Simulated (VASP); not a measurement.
Level of theory: PBE GGA, VASP's PBE PAW potentials (set 64) (plane waves; VASP).

Input for VASP

POSCAR:
```
O2
1
    3.1163952058    -1.8275800099     0.0327943502
    3.1163952058     1.8275800099     0.0327943502
   -2.5748167555     0.0000000000     3.7607450574
O
2
Direct
  0.0225770543   0.0225770543   0.1499896821
  0.9774229457   0.9774229457   0.8500103179
```

INCAR:
```
SYSTEM = O2
PREC = Accurate; ENCUT = 520; LREAL = .False.
LASPH = .True.
EDIFF = 1E-6; NELM = 100; ALGO = Normal
ISMEAR = 0; SIGMA = 0.05
GGA = PE
ISPIN = 2
ISIF = 2
LWAVE = .False.; LCHARG = .False.; LORBIT = 11
```

**KPOINTS**
```
Automatic
0
G
10 10 8
```

POTCAR, in this order: O (PBE.64 set). Program: vasp_std. The INCAR's line for the spin-polarised start is left out here.

What VASP printed:

### OUTCAR
```
 ion  position               nearest neighbor table
   1  0.023  0.023  0.150-   2 1.23
   2  0.977  0.977  0.850-   1 1.23
  LATTYP: Found a base centered monoclinic cell.
 ALAT       =     6.2331355025
 B/A-ratio  =     0.5864079191
 C/A-ratio  =     0.7312095203
 COS(beta)  =    -0.5562204307
 Subroutine PRICEL returns:
 Original cell was already a primitive cell.
 Subroutine GETGRP returns: Found  4 space group operations
The static configuration has the point symmetry C_2h.
The dynamic configuration has the point symmetry C_2h.
The overall configuration has the point symmetry C_2h.
 Subroutine INISYM returns: Found  4 space group operations
 Subroutine IBZKPT returns following result:
 Found    227 irreducible k-points:

 Following reciprocal coordinates:
            Coordinates               Weight
  0.000000  0.000000  0.000000      1.000000
  0.100000 -0.000000  0.000000      4.000000
  0.200000 -0.000000  0.000000      4.000000
  0.300000 -0.000000  0.000000      4.000000
  0.400000 -0.000000 -0.000000      4.000000
...
```

**OSZICAR**
```
       N       E                     dE             d eps       ncg     rms          rms(c)
DAV:   1     0.495953233204E+02    0.49595E+02   -0.54863E+03 10060   0.887E+02
DAV:   2    -0.719857824229E+01   -0.56794E+02   -0.54869E+02 14084   0.189E+02
DAV:   3    -0.978256655195E+01   -0.25840E+01   -0.24325E+01 12477   0.397E+01
DAV:   4    -0.979817864236E+01   -0.15612E-01   -0.15607E-01 10644   0.346E+00
DAV:   5    -0.979830323402E+01   -0.12459E-03   -0.12459E-03 11852   0.266E-01    0.688E+00
DAV:   6    -0.986930450338E+01   -0.71001E-01   -0.11503E+00 10969   0.104E+01    0.304E+00
DAV:   7    -0.989523519386E+01   -0.25931E-01   -0.22491E-01 10024   0.516E+00    0.148E+00
DAV:   8    -0.989984292911E+01   -0.46077E-02   -0.47656E-02 10040   0.237E+00    0.448E-01
DAV:   9    -0.990170346203E+01   -0.18605E-02   -0.40112E-03 10243   0.722E-01    0.210E-01
DAV:  10    -0.990205747860E+01   -0.35402E-03   -0.53916E-04 10620   0.268E-01    0.468E-02
DAV:  11    -0.990208465196E+01   -0.27173E-04   -0.44974E-05 10312   0.793E-02    0.185E-02
DAV:  12    -0.990209144993E+01   -0.67980E-05   -0.67848E-06 10694   0.293E-02    0.635E-03
DAV:  13    -0.990209202278E+01   -0.57285E-06   -0.63651E-07 10176   0.893E-03
   1 F= -.99020920E+01 E0= -.99020920E+01  d E =-.286368E-15  mag=     2.0001
```

File OUTCAR:
```
------------------------ aborting loop because EDIFF is reached ----------------------------------------
  FORCE on cell =-STRESS in cart. coord.  units (eV):
  Direction    XX          YY          ZZ          XY          YZ          ZX
  --------------------------------------------------------------------------------------
  Total        0.0096861      0.0114599     -0.0066938      0.0000000      0.0000000      0.0020638
  in kB        0.3596729      0.4255417     -0.2485597      0.0000000      0.0000000      0.0766369
  external PRESSURE =       0.1788850 kB  Pullay stress =       0.0000000 kB
  volume of cell :       43.15
      direct lattice vectors                 reciprocal lattice vectors
     3.116395206 -1.827580010  0.032794350     0.159294108 -0.273585833  0.109061670
     3.116395206  1.827580010  0.032794350     0.159294108  0.273585833  0.109061670
    -2.574816756  0.000000000  3.760745057    -0.002778145  0.000000000  0.264002683
 POSITION                                       TOTAL-FORCE (eV/Angst)
 -----------------------------------------------------------------------------------
     -0.24548      0.00000      0.56555        -0.006236      0.000000     -0.000531
      3.90345      0.00000      3.26078         0.006236      0.000000      0.000531
 -----------------------------------------------------------------------------------
    total drift:                                0.000000      0.000000     -0.000000
  FREE ENERGIE OF THE ION-ELECTRON SYSTEM (eV)
  ---------------------------------------------------
  free  energy   TOTEN  =        -9.9020920228 eV

  energy  without entropy=       -9.9020920228  energy(sigma->0) =       -9.90209202

 total charge

# of ion       s       p       d       tot
------------------------------------------
    1        1.612   3.276   0.000   4.888
    2        1.612   3.276   0.000   4.888
--------------------------------------------------
tot          3.223   6.552   0.000   9.776

 magnetization (x)

# of ion       s       p       d       tot
------------------------------------------
    1        0.010   0.801   0.000   0.812
    2        0.010   0.801   0.000   0.812
--------------------------------------------------
tot          0.021   1.602   0.000   1.623
```
(Selected blocks of OUTCAR.)

The run has a spin-polarised start. Other spin orders were not tried in this run. Solid oxygen's C2/m phase (α-O2) is antiferromagnetic between molecules, an order that this cell with one molecule can't hold.

The structure comes from a computed database's O2 entry (C2/m); how it stands against other phases isn't given here. It was relaxed first, which changed the volume by +25 %. Dispersion largely holds such molecular crystals together, and plain PBE lacks it, so this expanded cell shouldn't be taken for the real crystal's.
